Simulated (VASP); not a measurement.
Calculation: PBE GGA with D3 dispersion (zero damping), VASP's PBE PAW potentials (set 64) (plane waves; VASP).

The input files of a VASP run:

### KPOINTS
```
Automatic mesh
0
Gamma
6 6 4
0 0 0
```

File POSCAR:
```
ZrSe2
1.0
  1.8951671933  -3.2825260990   0.0000000000
  1.8951671933   3.2825260990   0.0000000000
  0.0000000000   0.0000000000   6.1727677685
Zr Se
1 2
Cart
  0.0000000000   0.0000000000   6.1727677685
  1.8951671933   1.0941775547   1.5790648141
  1.8951671933  -1.0941775547   4.5937029544
```

INCAR:
```
! general
SYSTEM  = ZrSe2
PREC    = Accurate
ENCUT   = 520   ! plane-wave cut-off (eV)
LREAL   = .FALSE.
LASPH   = .TRUE.

! electronic loop
EDIFF   = 1E-6   ! SCF stop (eV)
NELM    = 100
ALGO    = Normal
LMAXMIX = 4

! smearing
ISMEAR  = 0   ! Gaussian
SIGMA   = 0.05

! functional
GGA     = PE   ! PBE
IVDW    = 11   ! D3, zero damping

! ions
IBRION  = 2
NSW     = 60
ISIF    = 3   ! ions, shape and volume
EDIFFG  = -0.02   ! ionic stop

! output
LWAVE   = .FALSE.
LCHARG  = .FALSE.
```

POTCAR, in this order: Zr_sv Se (PBE.64 set). Program: vasp_std.

Q: What will the output report for the number of irreducible k-points (NKPTS), largest plane-wave count, number of space-group operations, FFT grid (NGX, NGY, NGZ)?

A: 
| Property | Value |
|---|---|
| number of irreducible k-points (NKPTS) | 24 |
| largest plane-wave count | 2077 |
| number of space-group operations | 12 |
| FFT grid (NGX, NGY, NGZ) | 28 × 28 × 48 |

The compound is ZrSe2 in the 1T layered structure. This run relaxes it. Symmetry was kept, so distortions that lower it aren't found. The start is the result of an earlier pass.
